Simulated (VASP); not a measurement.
# TiVF6 (I4/mmm) in VASP: single point with r2SCAN

Aim: the single point of TiVF6 with r2SCAN.

Program: VASP 6.6.1. These are calculated values, not measurements. Logs are shortened: lines on timing, memory, paths and dates and some standing lists are left out, and cuts for length are marked.

## (1) The crystal as given

It takes space group I4/mmm (No. 139, tetragonal). Conventional cell: a = 5.545 Å, b = 5.545 Å, c = 8.460 Å, α = 90.00°, β = 90.00°, γ = 90.00°. Ti (site symmetry 4/mmm) has 6 F at 1.83 to 1.91 Å as nearest neighbours. V (site symmetry 4/mmm) has 4 F at 2.01 Å as nearest neighbours. F (site symmetry m2m) has 1 Ti at 1.91 Å and 1 V at 2.01 Å as nearest neighbours. F (site symmetry 4mm) has 1 Ti at 1.83 Å as nearest neighbours.

The cell was built by a generator and needn't be a form met in nature.

## (2) Single point, r2SCAN

POSCAR reads:

```
TiVF6
1.0
    0.0000000000      5.5445989700      0.0000000000
    5.5445989700      0.0000000000      0.0000000000
    2.7722989900      2.7722989900     -4.2298553500
Ti V F
1 1 6
Direct
    0.0000000000      0.0000000000      0.0000000000
    0.5000000000      0.5000000000      0.0000000000
    0.2440000000      0.2440000000      0.0000000000
    0.2440000000      0.7560000000      0.0000000000
    0.7560000000      0.7560000000      0.0000000000
    0.7560000000      0.2440000000      0.0000000000
    0.2160000000      0.2160000000      0.5680000000
    0.7840000000      0.7840000000      0.4320000000
```

INCAR.step1 reads:

```
PREC = Accurate
ENCUT = 520
ISMEAR = -1
SIGMA = 0.1
LREAL = False
LASPH = True
NELM = 100
NBANDS = 44
GGA = PE
ALGO = Normal
EDIFF = 1E-4
LWAVE = True
LCHARG = False
```

INCAR.step2 reads:

```
PREC = Accurate
ENCUT = 520
EDIFF = 1E-6
ISMEAR = -1
SIGMA = 0.1
LREAL = False
LASPH = True
NELM = 100
ALGO = Normal
ISIF = 2
LWAVE = False
LCHARG = False
METAGGA = R2SCAN
LMIXTAU = True
NBANDS = 44
ISTART = 1
```

KPOINTS reads:

```
regular mesh
0
Gamma
  5 5 5
```

Potentials or basis: VASP PAW PBE potentials, release 64 (Ti_sv, V_sv, F).

Run with:

```
$ cat potpaw_PBE.64/Ti_sv/POTCAR potpaw_PBE.64/V_sv/POTCAR potpaw_PBE.64/F/POTCAR > POTCAR
$ cp INCAR.step1 INCAR
$ mpirun -np 1 vasp_std > vasp.out
$ cp INCAR.step2 INCAR
$ mpirun -np 1 vasp_std > vasp.out
```

OUTCAR:

```text
PREC = Accurate
   ENCUT = 520
   EDIFF = 1E-6
   ISMEAR = -1
   LREAL = False
   LASPH = True
   NELM = 100
   ISIF = 2
   METAGGA = R2SCAN
   ISTART = 1

 ion  position               nearest neighbor table
   1  0.000  0.000  0.000-   7 1.83   8 1.83   5 1.91   6 1.91   3 1.91   4 1.91
   2  0.500  0.500  0.000-   3 2.01   4 2.01   5 2.01   6 2.01   7 2.40   8 2.40
   3  0.244  0.244  0.000-   1 1.91   2 2.01
   4  0.244  0.756  0.000-   1 1.91   2 2.01
   5  0.756  0.756  0.000-   1 1.91   2 2.01
   6  0.756  0.244  0.000-   1 1.91   2 2.01
   7  0.216  0.216  0.568-   1 1.83   2 2.40
   8  0.784  0.784  0.432-   1 1.83   2 2.40

  LATTYP: Found a body centered tetragonal cell.
 ALAT       =     5.5445989700
 C/A-ratio  =     1.5257570017

  Lattice vectors:

 A1 = (  -2.7722989900,   2.7722999800,   4.2298553500)
 A2 = (   2.7722999800,  -2.7722989900,   4.2298553500)
 A3 = (   2.7722989900,   2.7722989900,  -4.2298553500)

Analysis of symmetry for initial positions (statically):
=====================================================================
 Subroutine PRICEL returns:
 Original cell was already a primitive cell.

 Routine SETGRP: Setting up the symmetry group for a
 body centered tetragonal supercell.

 Subroutine GETGRP returns: Found 16 space group operations
 (whereof 16 operations were pure point group operations)
 out of a pool of 16 trial point group operations.

The static configuration has the point symmetry D_4h.

Analysis of symmetry for dynamics (positions and initial velocities):
=====================================================================
 Subroutine PRICEL returns:
 Original cell was already a primitive cell.

 Routine SETGRP: Setting up the symmetry group for a
 body centered tetragonal supercell.

 Subroutine GETGRP returns: Found 16 space group operations
 (whereof 16 operations were pure point group operations)
 out of a pool of 16 trial point group operations.

The dynamic configuration has the point symmetry D_4h.

 Subroutine INISYM returns: Found 16 space group operations
 (whereof 16 operations are pure point group operations),
 and found     1 'primitive' translations

----------------------------------------------------------------------------------------

                                     Primitive cell

  volume of cell :     130.0367

  direct lattice vectors                    reciprocal lattice vectors
     0.000000000  5.544598970  0.000000000     0.000000000  0.180355695  0.118207331
     5.544598970  0.000000000  0.000000000     0.180355695  0.000000000  0.118207331
     2.772298990  2.772298990 -4.229855350     0.000000000  0.000000000 -0.236414704

  length of vectors
     5.544598970  5.544598970  5.767404933     0.215641252  0.215641252  0.236414704

  position of ions in fractional coordinates (direct lattice)
     0.000000000  0.000000000  0.000000000
     0.500000000  0.500000000  0.000000000
     0.244000000  0.244000000  0.000000000
     0.244000000  0.756000000  0.000000000
     0.756000000  0.756000000  0.000000000
     0.756000000  0.244000000  0.000000000
     0.216000000  0.216000000  0.568000000
     0.784000000  0.784000000  0.432000000

  ion indices of the primitive-cell ions
   primitive index   ion index
                 1           1
                 2           2
                 3           3
                 4           4
                 5           5
                 6           6
                 7           7
                 8           8

----------------------------------------------------------------------------------------

 KPOINTS: regular mesh

Automatic generation of k-mesh.
 Grid dimensions read from file:
 generate k-points for:    5    5    5

 Generating k-lattice:

  Cartesian coordinates                     Fractional coordinates (reciprocal lattice)
     0.000000000  0.036071139  0.023641466     0.200000000  0.000000000  0.000000000
     0.036071139  0.000000000  0.023641466     0.000000000  0.200000000  0.000000000
     0.000000000  0.000000000 -0.047282941     0.000000000  0.000000000  0.200000000

  Length of vectors
     0.043128250  0.043128250  0.047282941

  Shift w.r.t. Gamma in fractional coordinates (k-lattice)
     0.000000000  0.000000000  0.000000000

 Subroutine IBZKPT returns following result:
 ===========================================

 Found     18 irreducible k-points:

 Following reciprocal coordinates:
            Coordinates               Weight
  0.000000  0.000000  0.000000      1.000000
  0.200000  0.000000  0.000000      8.000000
  0.400000  0.000000  0.000000      8.000000
  0.200000  0.200000  0.000000      8.000000
  0.400000  0.200000  0.000000     16.000000
 -0.400000  0.200000 -0.000000     16.000000
[... 10 lines left out ...]
  0.000000  0.000000  0.400000      2.000000
 -0.200000  0.000000  0.400000      4.000000
   k-points           NKPTS =     18   k-points in BZ     NKDIM =     18   number of bands    NBANDS=     44
   number of dos      NEDOS =    301   number of ions     NIONS =      8
   total plane-waves  NPLWV =  84672
   dimension x,y,z NGX =    42 NGY =   42 NGZ =   48
   dimension x,y,z NGXF=    84 NGYF=   84 NGZF=   96
   ions per type =               1   1   6
   NGX,Y,Z   is equivalent  to a cutoff of  12.59, 12.59, 13.84 a.u.
   NGXF,Y,Z  is equivalent  to a cutoff of  25.19, 25.19, 27.67 a.u.
 SYSTEM =  unknown system
   PREC   = accura    normal or accurate (medium, high low for compatibility)
   ISTART =      1    job   : 0-new  1-cont  2-samecut
   ICHARG =      0    charge: 1-file 2-atom 10-const
   ISPIN  =      1    spin polarized calculation?
   LNONCOLLINEAR =      F non collinear calculations
   LSORBIT =      F    spin-orbit coupling
   LASPH  =      T    aspherical Exc in radial PAW
   ENCUT  =  520.0 eV  38.22 Ry    6.18 a.u.  10.31 10.31 10.72*2*pi/ulx,y,z
   NELM   =    100;   NELMIN=  2; NELMDL=  0     # of ELM steps
   EDIFF  = 0.1E-05   stopping-criterion for ELM
   LREAL  =      F    real-space projection
   EDIFFG = 0.1E-04   stopping-criterion for IOM
   NSW    =      0    number of steps for IOM
   IBRION =     -1    ionic relax: 0-MD 1-quasi-New 2-CG
   NFREE  =      0    steps in history (QN), initial steepest desc. (CG)
   ISIF   =      2    stress and relaxation
   ISYM   =      2    0-nonsym 1-usesym 2-fastsym
   POTIM  = 0.5000    time-step for ionic-motion
   TEBEG  =    0.0;   TEEND  =   0.0 temperature during run
   PSTRESS=    0.0 pullay stress
   NELECT =      67.0000    total number of electrons
   NUPDOWN=      -1.0000    fix difference up-down
   EMIN   =  10.00;   EMAX   =-10.00  energy-range for DOS
   EFERMI =   0.00;   METHOD = LEGACY
   ISMEAR =    -1;   SIGMA  =   0.10  broadening in eV -4-tet -1-fermi 0-gaus
   EFERMI_NEDOS =   21; number of points for ismear=-14 and -15
   IALGO  =     38    algorithm
   IMIX   =      4    mixing-type and parameters
     AMIX     =   0.40;   BMIX     =  1.00
     AMIX_MAG =   1.60;   BMIX_MAG =  1.00
  volume/ion in A,a.u.               =      16.25       109.69
  Fermi-wavevector in a.u.,A,eV,Ry     =   1.312435  2.480143 23.435843  1.722486
  Thomas-Fermi vector in A             =   2.442828
   LORBIT       =      0    0 simple, 1 ext, 2 COOP (PROOUT), +10 PAW based schemes
   METAGGA = R2SCAN    functional components
   LHFCALC =     F    Hartree Fock is set to
   AEXX    =    0.0000 exact exchange contribution
   IVDW    =     0    specifies the selected vdW correction
   LEPSILON=     F    determine dielectric tensor
   LRPA    =     F    only Hartree local field effects (RPA)
 non-spin polarized calculation
  energy-cutoff  :      520.00
  volume of cell :      130.04
 maximum number of plane-waves:      3525
 NGX is ok and might be reduce to    42
   NGX = 21   NGY = 21   NGZ = 21

 number of electron      66.9999990 magnetization

 Free energy of the ion-electron system (eV)
  ---------------------------------------------------
  ext. energy  EPLUGINS =         0.00000000
  ---------------------------------------------------
  free energy    TOTEN  =       -70.79235987 eV

  energy without entropy =      -70.47603291  energy(sigma->0) =      -70.63419639

 E-fermi :   1.7300     XC(G=0):  -8.6129

 val. band max:        1.7293392086   @ k =  -0.2000   0.0000   0.2000
 cond. band min:       1.7322865267   @ k =   0.4000   0.4000   0.2000
 fundamental gap:      0.0029473181
 Fermi energy:         1.7299512859

 k-point     1 :       0.0000    0.0000    0.0000
  band No.  band energies     occupation
      1     -66.1723      2.00000
      2     -60.0597      2.00000
      3     -39.0618      2.00000
      4     -39.0614      2.00000
      5     -38.6644      2.00000
      6     -35.5031      2.00000
[... 36 lines left out ...]
     43       5.9964      0.00000
     44       9.0821      0.00000

 k-point     2 :       0.2000    0.0000    0.0000
  band No.  band energies     occupation
      1     -66.1723      2.00000
      2     -60.0597      2.00000
      3     -39.0617      2.00000
      4     -39.0613      2.00000
      5     -38.6644      2.00000
      6     -35.5032      2.00000
[... 36 lines left out ...]
     43       5.8533      0.00000
     44       8.9340      0.00000

 k-point     3 :       0.4000    0.0000    0.0000
  band No.  band energies     occupation
      1     -66.1723      2.00000
      2     -60.0597      2.00000
      3     -39.0615      2.00000
      4     -39.0612      2.00000
      5     -38.6644      2.00000
      6     -35.5033      2.00000
[... 694 lines left out ...]
     43       6.7604      0.00000
     44       8.7707      0.00000

 k-point    18 :      -0.2000    0.0000    0.4000
  band No.  band energies     occupation
      1     -66.1723      2.00000
      2     -60.0597      2.00000
      3     -39.0617      2.00000
      4     -39.0613      2.00000
      5     -38.6645      2.00000
      6     -35.5033      2.00000
[... 36 lines left out ...]
     43       7.3882      0.00000
     44       8.3212      0.00000

------------------------ aborting loop because EDIFF is reached ----------------------------------------

  FORCE on cell =-STRESS in cart. coord.  units (eV):
  Direction    XX          YY          ZZ          XY          YZ          ZX
  --------------------------------------------------------------------------------------
  -------------------------------------------------------------------------------------
  Total       -2.5961462     -2.5961462     -2.7020182     -0.0000000     -0.0000003     -0.0000003
  in kB      -31.9870307    -31.9870307    -33.2914764     -0.0000000     -0.0000039     -0.0000039
  external PRESSURE =     -32.4218459 kB  Pullay stress =       0.0000000 kB

 VOLUME and BASIS-vectors are now :
 -----------------------------------------------------------------------------
  energy-cutoff  :      520.00
  volume of cell :      130.04
      direct lattice vectors                 reciprocal lattice vectors
     0.000000000  5.544598970  0.000000000     0.000000000  0.180355695  0.118207331
     5.544598970  0.000000000  0.000000000     0.180355695  0.000000000  0.118207331
     2.772298990  2.772298990 -4.229855350     0.000000000  0.000000000 -0.236414704

 POSITION                                       TOTAL-FORCE (eV/Angst)
 -----------------------------------------------------------------------------------
      0.00000      0.00000      0.00000         0.000000     -0.000000      0.000000
      2.77230      2.77230      0.00000         0.000000      0.000000      0.000000
      1.35288      1.35288      0.00000         0.708154      0.708154     -0.000000
      4.19172      1.35288      0.00000        -0.708154      0.708154     -0.000000
      4.19172      4.19172      0.00000        -0.708154     -0.708154      0.000000
      1.35288      4.19172      0.00000         0.708154     -0.708154      0.000000
      2.77230      2.77230     -2.40256         0.000000      0.000000      2.237741
      5.54460      5.54460     -1.82730        -0.000000     -0.000000     -2.237741
 -----------------------------------------------------------------------------------
    total drift:                                0.000000      0.000000     -0.000000

  FREE ENERGIE OF THE ION-ELECTRON SYSTEM (eV)
  ---------------------------------------------------
  free  energy   TOTEN  =       -70.7923598697 eV

  energy  without entropy=      -70.4760329080  energy(sigma->0) =      -70.63419639
```

It took 7.3 min on 1 thread of Intel Xeon Platinum 8488C (Sapphire Rapids), shared host; peak memory 0.36 GiB.

Results:

```yaml
Free_energy: -70.7924 eV
Pressure: -3.2 GPa
Largest_force: 2.238 eV/Å
Band_gap_on_the_k_mesh: none (metal or under the smearing width)
```

Forces in eV/Å, atoms in the order of the input:
```
Ti   0.000  0.000  0.000
V    0.000  0.000  0.000
F    0.708  0.708  0.000
F   -0.708  0.708  0.000
F   -0.708 -0.708  0.000
F    0.708 -0.708  0.000
F    0.000  0.000  2.238
F    0.000  0.000 -2.238
```

Levels at points of the mesh, in eV from the Fermi level:
| k point | band 30 | band 31 | band 32 | band 33 | band 34 | band 35 | band 36 | band 37 |
| --- | --- | --- | --- | --- | --- | --- | --- | --- |
| (0.00, 0.00, 0.00) | -5.58 | -5.43 | -5.43 | -0.37 | -0.28 | -0.28 | 0.92 | 1.13 |

Caveat: the PAW data sets were made with another functional, which shifts forces and pressure a little; an odd number of electrons without spin polarisation forces a metal; a magnetic or distorted state may lie lower; the run has no spin polarisation; semilocal functionals often make such compounds metallic where correlation or magnetic order opens a gap, which also shifts bond lengths.
